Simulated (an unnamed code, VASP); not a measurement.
# H2S (H2S molecule): VASP beside the unnamed code, part 2 of 2

One calculation is typed for both programs; each brings its own data sets. How far apart do they land? Of the first pair: The structure shown is the start of the unnamed-code relaxation below; VASP solves that cell, so the two are compared at the walk's first step.

VASP 6.6.1 and the unnamed code.

So far: Starting point; the unnamed code: relaxation, HSE06; VASP: single point, HSE06, start cell, pair 1.

## (3) VASP: single point, HSE06, start cell, pair 1 (continued)

Level of this step: HSE06; plane waves and PAW (S_h, H_h) (VASP).

Numbers of over 12 decimals in the logs are rounded to 6 here.

Parts of OUTCAR (step 3):

```text
ion  position               nearest neighbor table
   1  0.500  0.500  0.552-   2 1.35   3 1.35
   2  0.500  0.584  0.474-   1 1.35
   3  0.500  0.416  0.474-   1 1.35

  LATTYP: Found a simple orthorhombic cell.
 ALAT       =    11.0000000000
 B/A-ratio  =     1.0454545455
 C/A-ratio  =     1.0909090909

 Subroutine GETGRP returns: Found  4 space group operations
 (whereof  4 operations were pure point group operations)

The static configuration has the point symmetry C_2v.

 Found      1 irreducible k-points:

   k-points           NKPTS =      1   k-points in BZ     NKDIM =      1   number of bands    NBANDS=     10

   dimension x,y,z NGX =   108 NGY =  120 NGZ =  120
   dimension x,y,z NGXF=   216 NGYF=  240 NGZF=  240

   ENCUT  =  910.0 eV  66.88 Ry    8.18 a.u.  27.06 28.29 29.52*2*pi/ulx,y,z

   NELECT =       8.0000    total number of electrons

 k-points in reciprocal lattice and weights: Automatic mesh
   0.00000000  0.00000000  0.00000000       1.000

  exchange ACFDT corr.  =         0.00000000  see jH, gK, PRB 81, 115126

 average (electrostatic) potential at core
       1-140.9112       2 -41.7204       3 -41.7204

 E-fermi :  -6.8926

 k-point     1 :       0.0000    0.0000    0.0000
  band No.  band energies     occupation
      1     -20.2312      2.00000
      2     -11.8075      2.00000
      3      -9.8926      2.00000
      4      -6.9881      2.00000
      5      -0.5782      0.00000
      6       0.0472      0.00000
      7       0.5165      0.00000
      8       0.8156      0.00000
      9       0.8315      0.00000
    ...

  Total       -0.0236261     -0.4241203     -0.4836133      0.0000000      0.0000000      0.0000000
  in kB       -0.0249362     -0.4476390     -0.5104310      0.0000000      0.0000000      0.0000000
  external PRESSURE =      -0.3276687 kB  Pullay stress =       0.0000000 kB

  energy-cutoff  :      910.00
  volume of cell :     1518.00
      direct lattice vectors                 reciprocal lattice vectors
    11.000000000  0.000000000  0.000000000     0.090909091  0.000000000  0.000000000
     0.000000000 11.500000000  0.000000000     0.000000000  0.086956522  0.000000000
     0.000000000  0.000000000 12.000000000     0.000000000  0.000000000  0.083333333

 POSITION                                       TOTAL-FORCE (eV/Angst)
 -----------------------------------------------------------------------------------
      5.50000      5.75000      6.62827         0.000000      0.000000     -0.482710
      5.50000      6.71902      5.68586         0.000000     -0.205944      0.241355
      5.50000      4.78098      5.68586         0.000000      0.205944      0.241355
 -----------------------------------------------------------------------------------
    total drift:                                0.000000      0.000000     -0.000247

  FREE ENERGIE OF THE ION-ELECTRON SYSTEM (eV)
  ---------------------------------------------------
  free  energy   TOTEN  =       -13.3292625768 eV

  energy  without entropy=      -13.3292625768  energy(sigma->0) =      -13.32926258

 total charge
# of ion       s       p       d       tot
------------------------------------------
    1        0.821   1.309   0.000   2.130
    2        0.312   0.009   0.000   0.322
    3        0.312   0.009   0.000   0.322
--------------------------------------------------
tot          1.446   1.328   0.000   2.774
```

The run ends at a pressure of -0.03 GPa, with forces up to 0.48 eV/Å.

## (4) Comparison

Known differences besides the potentials themselves: exact exchange at q = 0 is treated differently, which shows on coarse meshes; VASP keeps PBE cores, the unnamed code makes them for the functional; fixed occupations in the unnamed code, narrow Gaussian smearing in VASP; the cutoff is 420 eV in the unnamed code and 910 eV in VASP; VASP takes a coarser grid for exact exchange (PRECFOCK = Fast). Total energies have different zeros and are not compared.

Forces (eV/Å; atoms numbered as in POSCAR):

```
atom       unnamed x, y, z          VASP x, y, z
  S1  0.000, 0.000, -0.425  0.000, 0.000, -0.483
  H2  0.000, -0.185, 0.213  0.000, -0.206, 0.241
  H3   0.000, 0.185, 0.213   0.000, 0.206, 0.241
```

The forces differ by 26 meV/Å r.m.s., which is 11.6 % of the r.m.s. force of 0.220 eV/Å (both taken over all components).

## (5) the unnamed code: relaxation, HSE06

This run makes the geometry at which the two programs are then compared.

The structure compared here is the end of the unnamed-code relaxation.

This is the run of step 2 again, met here at its other cell.

## (6) VASP: single point, HSE06, relaxed atoms in a fixed cell, pair 2

The same cell, functional and mesh now go to VASP, with its own data sets.

The run reads the wave functions of an earlier VASP run, which isn't shown here.

Contents of INCAR:

```
SYSTEM = H2S
PREC = Accurate
ENCUT = 910
EDIFF = 1E-06
NELM = 100
ISMEAR = 0
SIGMA = 0.01
LREAL = .FALSE.
ALGO = Normal
LHFCALC = .TRUE.
AEXX = 0.25
GGA = PE
HFSCREEN = 0.208
LASPH = .TRUE.
NBANDS = 10
PRECFOCK = Fast
LORBIT = 11
LWAVE = .FALSE.
LCHARG = .FALSE.
ISIF = 2
```

Contents of POSCAR:

```
H2S
1.0
   11.0000000000      0.0000000000      0.0000000000
    0.0000000000     11.5000000000      0.0000000000
    0.0000000000      0.0000000000     12.0000000000
S H
1 2
Direct
    0.5000000000      0.5000000000      0.5517280700
    0.5000000000      0.5838725520      0.4741359650
    0.5000000000      0.4161274480      0.4741359650
```

Contents of KPOINTS:

```
Automatic mesh
0
Gamma
1 1 1
0 0 0
```

PAW data sets: S_h and H_h (PBE family, release 64).

Started as:

```console
$ export OMP_NUM_THREADS=3
$ mpirun -np 1 vasp_gam
```

Output:

```text
[... set-up lines as in an earlier step ...]
 entering main loop
       N       E                     dE             d eps       ncg     rms          rms(c)
DAV:   1    -0.133327758967E+02   -0.13333E+02   -0.22812E-01    30   0.419E+00    0.142E+00
DAV:   2    -0.133338280893E+02   -0.10522E-02   -0.35560E-03    40   0.361E-01    0.877E-01
DAV:   3    -0.133334959187E+02    0.33217E-03   -0.75249E-05    30   0.605E-02    0.517E-01
DAV:   4    -0.133333463016E+02    0.14962E-03   -0.48580E-05    20   0.433E-02    0.302E-01
[...]
DAV:  31    -0.133333703408E+02   -0.12040E-05   -0.34253E-09    20   0.249E-04    0.136E-04
DAV:  32    -0.133333714096E+02   -0.10688E-05   -0.28859E-09    20   0.228E-04    0.123E-04
DAV:  33    -0.133333723582E+02   -0.94863E-06   -0.24372E-09    20   0.211E-04
   1 F= -.13333372E+02 E0= -.13333372E+02  d E =-.112116E-28
```

Hardware: 1 × NVIDIA H100 80GB HBM3 (shared with other runs) with 1 MPI rank × 3 threads of AMD EPYC 7R13 (Zen 3), shared host.

OUTCAR, selected parts (step 6):

```text
  Total       -0.0239457     -0.0565501     -0.0872856      0.0000000      0.0000000      0.0000000
  in kB       -0.0252736     -0.0596860     -0.0921259      0.0000000      0.0000000      0.0000000
  external PRESSURE =      -0.0590285 kB  Pullay stress =       0.0000000 kB

 POSITION                                       TOTAL-FORCE (eV/Angst)
 -----------------------------------------------------------------------------------
      5.50000      5.75000      6.62074         0.000000      0.000000     -0.062315
      5.50000      6.71453      5.68963         0.000000     -0.016017      0.031158
      5.50000      4.78547      5.68963         0.000000      0.016017      0.031158
 -----------------------------------------------------------------------------------
    total drift:                                0.000000      0.000000     -0.000183

  FREE ENERGIE OF THE ION-ELECTRON SYSTEM (eV)
  ---------------------------------------------------
  free  energy   TOTEN  =       -13.3333723582 eV

  energy  without entropy=      -13.3333723582  energy(sigma->0) =      -13.33337236

[... 2 parts as in an earlier step ...]

[... 1 further part left out ...]
[key lines of the parts left out:]
E-fermi :  -6.9147
```

The run ends at a pressure of -0.01 GPa, with forces up to 0.062 eV/Å.

## (7) Comparison

Both answers:

```
              quantity  unnamed  VASP  difference
gap on the k mesh (eV)   6.420  6.431      -0.011
```

Forces (eV/Å; atoms numbered as in POSCAR):

```
atom       unnamed x, y, z          VASP x, y, z
  S1  0.000, 0.000, -0.003  0.000, 0.000, -0.062
  H2   0.000, 0.006, 0.001  0.000, -0.016, 0.031
  H3  0.000, -0.006, 0.001   0.000, 0.016, 0.031
```

The forces differ by 26 meV/Å r.m.s., where the r.m.s. force is 0.003 eV/Å in the unnamed code and 0.027 eV/Å in VASP: the atoms lie near their places of rest in the unnamed code, so a percentage would say little (all taken over all components).

## (8) What came out

| Quantity | Value |
| --- | --- |
| r.m.s. force difference (single point, HSE06, start cell, pair 1) | 12 % of the r.m.s. force |
| r.m.s. force difference (single point, HSE06, relaxed atoms in a fixed cell, pair 2) | 26 meV/Å |

The r.m.s. force difference is 12 % of the r.m.s. force (single point, HSE06, start cell, pair 1), beyond the 3 % picked in this series as the mark of a large difference. What causes the difference of the single point, HSE06, start cell, pair 1 pair stays open here. What causes the difference of the single point, HSE06, relaxed atoms in a fixed cell, pair 2 pair stays open here. How closely two codes agree says nothing of how well the functional describes the real material.

[Lines on the potential files, build, host, timing and source positions are cut from VASP's logs without a mark.]

[Logs are printed without paths, hosts, clocks, repeated set-up lines and the standing remarks that a program may print on its own settings, such as how far it seeks lower states.]

[Hosts, paths, dates, database ids (printed as entryN), source tags and the programs' standing remarks are cut or masked in the printed files.]

[VASP runs that did not converge can be left out without a line of their own.]
